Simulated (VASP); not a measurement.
# ReC3 (Fm-3m) in VASP: further runs, part 2 of 3

VASP 6.6.1. The steps go on from the part before.

**3. Relaxation of cell and atoms, PBE (species swapped into the GaPd3 type (Fm-3m, No. 225))**

INCAR reads:

```
PREC     = Accurate       # precision mode
ENCUT    = 600            # plane-wave cutoff, eV
EDIFF    = 1E-7           # SCF threshold, eV
ISMEAR   = 0              # smearing method
SIGMA    = 0.1            # smearing width, eV
LREAL    = F              # projectors in reciprocal space
LASPH    = T              # aspherical terms in the spheres
NELM     = 80             # most SCF steps
ALGO     = Fast           # electronic algorithm
ISIF     = 3              # what is computed and relaxed
LWAVE    = F              # write WAVECAR
LCHARG   = F              # write CHGCAR
GGA      = PE             # functional
IBRION   = 2              # ionic algorithm
NSW      = 100            # ionic steps
EDIFFG   = -0.01          # ionic threshold
```

KPOINTS reads:

```
Automatic mesh
0
Gamma
  16 16 16
```

POSCAR reads:

```
ReC3
1.0
    0.0000000000      2.5939759036      2.5939759036
    2.5939759036      0.0000000000      2.5939759036
    2.5939759036      2.5939759036      0.0000000000
Re C
1 3
Direct
    0.0000000000      0.0000000000      0.0000000000
    0.2500000000      0.2500000000      0.2500000000
    0.7500000000      0.7500000000      0.7500000000
    0.5000000000      0.5000000000      0.5000000000
```

Potentials or basis: VASP PAW PBE potentials, release 64 (Re, C).

Run with:

```console
$ cat potpaw_PBE.64/Re/POTCAR potpaw_PBE.64/C/POTCAR > POTCAR
$ mpirun -np 1 vasp_std > vasp.out
```

OUTCAR:

```text
PREC = Accurate
   ENCUT = 600
   EDIFF = 1E-7
   ISMEAR = 0
   LREAL = F
   LASPH = T
   NELM = 80
   ISIF = 3
   GGA = PE
   IBRION = 2
   NSW = 100
   EDIFFG = -0.01

 ion  position               nearest neighbor table
   1  0.000  0.000  0.000-   3 2.25   3 2.25   3 2.25   2 2.25   3 2.25   2 2.25   2 2.25   2 2.25
                             4 2.59   4 2.59   4 2.59   4 2.59   4 2.59   4 2.59
   2  0.250  0.250  0.250-   1 2.25   1 2.25   1 2.25   1 2.25
   3  0.750  0.750  0.750-   1 2.25   1 2.25   1 2.25   1 2.25
   4  0.500  0.500  0.500-   1 2.59   1 2.59   1 2.59   1 2.59   1 2.59   1 2.59

  LATTYP: Found a face centered cubic cell.
 ALAT       =     5.1879518072

  Lattice vectors:

 A1 = (   0.0000000000,   2.5939759036,   2.5939759036)
 A2 = (   2.5939759036,   0.0000000000,   2.5939759036)
 A3 = (   2.5939759036,   2.5939759036,   0.0000000000)

Analysis of symmetry for initial positions (statically):
=====================================================================
 Subroutine PRICEL returns:
 Original cell was already a primitive cell.

 Routine SETGRP: Setting up the symmetry group for a
 face centered cubic supercell.

 Subroutine GETGRP returns: Found 48 space group operations
 (whereof 48 operations were pure point group operations)
 out of a pool of 48 trial point group operations.

The static configuration has the point symmetry O_h .

Analysis of symmetry for dynamics (positions and initial velocities):
=====================================================================
 Subroutine PRICEL returns:
 Original cell was already a primitive cell.

 Routine SETGRP: Setting up the symmetry group for a
 face centered cubic supercell.

 Subroutine GETGRP returns: Found 48 space group operations
 (whereof 48 operations were pure point group operations)
 out of a pool of 48 trial point group operations.

The dynamic configuration has the point symmetry O_h .

 Subroutine INISYM returns: Found 48 space group operations
 (whereof 48 operations are pure point group operations),
 and found     1 'primitive' translations

----------------------------------------------------------------------------------------

                                     Primitive cell

  volume of cell :      34.9082

  direct lattice vectors                    reciprocal lattice vectors
     0.000000000  2.593975904  2.593975904    -0.192754296  0.192754296  0.192754296
     2.593975904  0.000000000  2.593975904     0.192754296 -0.192754296  0.192754296
     2.593975904  2.593975904  0.000000000     0.192754296  0.192754296 -0.192754296

  length of vectors
     3.668435903  3.668435903  3.668435903     0.333860235  0.333860235  0.333860235

  position of ions in fractional coordinates (direct lattice)
     0.000000000  0.000000000  0.000000000
     0.250000000  0.250000000  0.250000000
     0.750000000  0.750000000  0.750000000
     0.500000000  0.500000000  0.500000000

  ion indices of the primitive-cell ions
   primitive index   ion index
                 1           1
                 2           2
                 3           3
                 4           4

----------------------------------------------------------------------------------------

 KPOINTS: Automatic mesh

Automatic generation of k-mesh.
 Grid dimensions read from file:
[... 55 lines left out ...]
 SYSTEM =  unknown system
   PREC   = accura    normal or accurate (medium, high low for compatibility)
   ISTART =      0    job   : 0-new  1-cont  2-samecut
   ICHARG =      2    charge: 1-file 2-atom 10-const
   ISPIN  =      1    spin polarized calculation?
   LNONCOLLINEAR =      F non collinear calculations
   LSORBIT =      F    spin-orbit coupling
   LASPH  =      T    aspherical Exc in radial PAW
   ENCUT  =  600.0 eV  44.10 Ry    6.64 a.u.   7.33  7.33  7.33*2*pi/ulx,y,z
   NELM   =     80;   NELMIN=  2; NELMDL= -5     # of ELM steps
   EDIFF  = 0.1E-06   stopping-criterion for ELM
   LREAL  =      F    real-space projection
   EDIFFG = -.1E-01   stopping-criterion for IOM
   NSW    =    100    number of steps for IOM
   IBRION =      2    ionic relax: 0-MD 1-quasi-New 2-CG
   NFREE  =      1    steps in history (QN), initial steepest desc. (CG)
   ISIF   =      3    stress and relaxation
   ISYM   =      2    0-nonsym 1-usesym 2-fastsym
   POTIM  = 0.5000    time-step for ionic-motion
   TEBEG  =    0.0;   TEEND  =   0.0 temperature during run
   PSTRESS=    0.0 pullay stress
   NELECT =      19.0000    total number of electrons
   NUPDOWN=      -1.0000    fix difference up-down
   EMIN   =  10.00;   EMAX   =-10.00  energy-range for DOS
   EFERMI =   0.00;   METHOD = LEGACY
   ISMEAR =     0;   SIGMA  =   0.10  broadening in eV -4-tet -1-fermi 0-gaus
   EFERMI_NEDOS =   21; number of points for ismear=-14 and -15
   IALGO  =     68    algorithm
   IMIX   =      4    mixing-type and parameters
     AMIX     =   0.40;   BMIX     =  1.00
     AMIX_MAG =   1.60;   BMIX_MAG =  1.00
  volume/ion in A,a.u.               =       8.73        58.89
  Fermi-wavevector in a.u.,A,eV,Ry     =   1.336647  2.525897 24.308515  1.786625
  Thomas-Fermi vector in A             =   2.465257
   LORBIT       =      0    0 simple, 1 ext, 2 COOP (PROOUT), +10 PAW based schemes
   GGA     = PE    functional components
   LHFCALC =     F    Hartree Fock is set to
   AEXX    =    0.0000 exact exchange contribution
   IVDW    =     0    specifies the selected vdW correction
   LEPSILON=     F    determine dielectric tensor
   LRPA    =     F    only Hartree local field effects (RPA)
 conjugate gradient relaxation of ions
 non-spin polarized calculation
 RMM-DIIS sequential band-by-band and
 Gauss-broadening in eV      SIGMA  =   0.10
  energy-cutoff  :      600.00
  volume of cell :       34.91
 maximum number of plane-waves:      1211
 NGX is ok and might be reduce to    30
   NGX = 15   NGY = 15   NGZ = 15

 number of electron      19.0000000 magnetization

 Free energy of the ion-electron system (eV)
  ---------------------------------------------------
  ext. energy  EPLUGINS =         0.00000000
  ---------------------------------------------------
  free energy    TOTEN  =       -28.68413434 eV

  energy without entropy =      -28.67309057  energy(sigma->0) =      -28.67861246

 E-fermi :   8.1808     XC(G=0): -13.3010

 val. band max:        8.1625934782   @ k =   0.4375   0.1875   0.0000
 cond. band min:       8.2037836966   @ k =   0.3750   0.0000   0.0000
 fundamental gap:      0.0411902184
 Fermi energy:         8.1808458952

 k-point     1 :       0.0000    0.0000    0.0000
  band No.  band energies     occupation
      1      -8.5397      2.00000
      2       1.3967      2.00000
      3       1.6297      2.00000
      4       1.6297      2.00000
      5       1.6297      2.00000
      6       3.8077      2.00000
      7       5.5890      2.00000
      8       5.5890      2.00000
      9       5.5890      2.00000
     10       6.5576      2.00000
     11       6.5576      2.00000
     12      10.9559      0.00000
     13      10.9601      0.00000
[... 354 lines left out ...]
  band No.  band energies     occupation
      1      -8.3683      2.00000
      2       0.1346      2.00000
      3       1.4849      2.00000
      4       1.7519      2.00000
      5       2.9062      2.00000
      6       3.2417      2.00000
      7       4.5794      2.00000
      8       5.8884      2.00000
      9       5.9615      2.00000
     10       7.3839      2.00000
     11       7.7723      2.00000
     12      10.1963      0.00000
     13      10.4918      0.00000

 [... further k-points ...]

------------------------ aborting loop because EDIFF is reached ----------------------------------------

  FORCE on cell =-STRESS in cart. coord.  units (eV):
  Direction    XX          YY          ZZ          XY          YZ          ZX
  --------------------------------------------------------------------------------------
  -------------------------------------------------------------------------------------
  Total       -0.0387905     -0.0387905     -0.0387905      0.0000000      0.0000000     -0.0000000
  in kB       -1.7803597     -1.7803597     -1.7803597      0.0000000      0.0000000     -0.0000000
  external PRESSURE =      -1.7803597 kB  Pullay stress =       0.0000000 kB

 VOLUME and BASIS-vectors are now :
 -----------------------------------------------------------------------------
  energy-cutoff  :      600.00
  volume of cell :       34.91
      direct lattice vectors                 reciprocal lattice vectors
     0.000000000  2.593975904  2.593975904    -0.192754296  0.192754296  0.192754296
     2.593975904  0.000000000  2.593975904     0.192754296 -0.192754296  0.192754296
     2.593975904  2.593975904  0.000000000     0.192754296  0.192754296 -0.192754296

 POSITION                                       TOTAL-FORCE (eV/Angst)
 -----------------------------------------------------------------------------------
      0.00000      0.00000      0.00000        -0.000000      0.000000     -0.000000
      1.29699      1.29699      1.29699         0.000000      0.000000      0.000000
      3.89096      3.89096      3.89096        -0.000000     -0.000000     -0.000000
      2.59398      2.59398      2.59398        -0.000000      0.000000     -0.000000
 -----------------------------------------------------------------------------------
    total drift:                                0.000000     -0.000000     -0.000000

  FREE ENERGIE OF THE ION-ELECTRON SYSTEM (eV)
  ---------------------------------------------------
  free  energy   TOTEN  =       -28.6841343362 eV

  energy  without entropy=      -28.6730905744  energy(sigma->0) =      -28.67861246

 reached required accuracy - stopping structural energy minimisation
```

Run time: 2.4 min. Hardware: 1 thread of Intel Xeon Platinum 8488C (Sapphire Rapids), shared host; peak memory 0.24 GiB.

What came out:

```
Free energy             : -28.6841 eV
Pressure after relaxing : -0.2 GPa
Band gap on the k mesh  : none (metal or under the smearing width)
```

Final structure:
```
CELL_PARAMETERS angstrom
0.00000 2.59398 2.59398
2.59398 0.00000 2.59398
2.59398 2.59398 0.00000
ATOMIC_POSITIONS crystal
Re 0.00000 0.00000 0.00000
C 0.25000 0.25000 0.25000
C 0.75000 0.75000 0.75000
C 0.50000 0.50000 0.50000
```

Levels at points of the mesh, in eV from the Fermi level:
```csv
k point,band 6,band 7,band 8,band 9,band 10,band 11,band 12,band 13
"(0.00, 0.00, 0.00)",-4.37,-2.59,-2.59,-2.59,-1.62,-1.62,2.78,2.78
"(0.50, 0.00, 0.00)",-3.60,-1.91,-1.91,-1.60,-1.60,1.84,3.47,3.52
"(0.50, 0.50, 0.00)",-3.26,-2.39,-2.39,-0.54,1.06,2.22,2.66,3.81
```

Caveat: the relaxation stopped at its first step, so nothing moved. Spin-orbit coupling is left out, which matters for the levels of Re.

**4. Single point, PBE (species swapped into the GaPd3 type (Fm-3m, No. 225))**

INCAR reads:

```
PREC     = Accurate       # precision mode
ENCUT    = 520            # plane-wave cutoff, eV
EDIFF    = 1E-6           # SCF threshold, eV
ISMEAR   = 0              # smearing method
SIGMA    = 0.1            # smearing width, eV
LREAL    = F              # projectors in reciprocal space
LASPH    = T              # aspherical terms in the spheres
NELM     = 80             # most SCF steps
ALGO     = Normal         # electronic algorithm
ISIF     = 2              # what is computed and relaxed
LWAVE    = F              # write WAVECAR
LCHARG   = F              # write CHGCAR
GGA      = PE             # functional
NBANDS   = 18             # bands
```

KPOINTS reads:

```
Automatic mesh
0
Gamma
  6 6 6
```

POSCAR reads:

```
ReC3
1.0
    0.0000000000      2.9572130000      2.9572130000
    2.9572130000      0.0000000000      2.9572130000
    2.9572130000      2.9572130000      0.0000000000
Re C
1 3
Direct
    0.0000000000      0.0000000000      0.0000000000
    0.2500000000      0.2500000000      0.2500000000
    0.7500000000      0.7500000000      0.7500000000
    0.5000000000      0.5000000000      0.5000000000
```

Run with:

```console
$ cat potpaw_PBE.64/Re/POTCAR potpaw_PBE.64/C/POTCAR > POTCAR
$ mpirun -np 1 vasp_std > vasp.out
```

It took 17 s on 1 thread of Intel Xeon Platinum 8488C (Sapphire Rapids), shared host; peak memory 0.17 GiB.

It converged, with:

- Free energy: -25.2420 eV
- Pressure: -46.3 GPa
- Band gap on the k mesh: none (metal or under the smearing width)

Levels at points of the mesh, in eV from the Fermi level:
```
           k point  band 8  band 9  band 10  band 11  band 12  band 13
(0.00, 0.00, 0.00)   -1.16   -1.16    -0.66    -0.66     1.99     1.99
(0.50, 0.00, 0.00)   -0.97   -0.67    -0.67     0.99     1.43     2.16
(0.50, 0.50, 0.00)   -1.34   -0.17     0.29     1.15     1.65     2.15
```

Caveat: the pressure on the cell as given is tens of GPa. Spin-orbit coupling is left out, which matters for the levels of Re.

**5. Single point, PBE (species swapped into the GaPd3 type (Fm-3m, No. 225))**

INCAR reads:

```
  PREC = Accurate
  ENCUT = 520
  EDIFF = 1E-6
  ISMEAR = 0
  SIGMA = 0.1
  LREAL = F
  LASPH = T
  NELM = 60
  ALGO = Normal
  ISIF = 2
  LWAVE = F
  LCHARG = F
  GGA = PE
  NBANDS = 18
```

KPOINTS is that of step 4.

POSCAR reads:

```
ReC3
1.0
    0.0000000000      2.5939759036      2.5939759036
    2.5939759036      0.0000000000      2.5939759036
    2.5939759036      2.5939759036      0.0000000000
Re C
1 3
Direct
    0.0000000000      0.0000000000      0.0000000000
    0.2500000000      0.2500000000      0.2500000000
    0.7500000000      0.7500000000      0.7500000000
    0.5000000000      0.5000000000      0.5000000000
```

Run with:

```console
$ cat potpaw_PBE.64/Re/POTCAR potpaw_PBE.64/C/POTCAR > POTCAR
$ mpirun -np 1 vasp_std > vasp.out
```

It took 11 s on 1 thread of Intel Xeon Platinum 8488C (Sapphire Rapids), shared host; peak memory 0.15 GiB.

It converged, with:

```yaml
Free_energy: -28.6791 eV
Pressure: 1.3 GPa
Band_gap_on_the_k_mesh: none (metal or under the smearing width)
```

Levels at points of the mesh, in eV from the Fermi level:
```csv
k point,band 7,band 8,band 9,band 10,band 11,band 12
"(0.00, 0.00, 0.00)",-2.58,-2.58,-2.58,-1.61,-1.61,2.78
"(0.50, 0.00, 0.00)",-1.90,-1.90,-1.59,-1.59,1.85,3.46
"(0.50, 0.50, 0.00)",-2.38,-2.38,-0.52,1.07,2.22,2.66
```

(Part 2 of 3 ends here.)
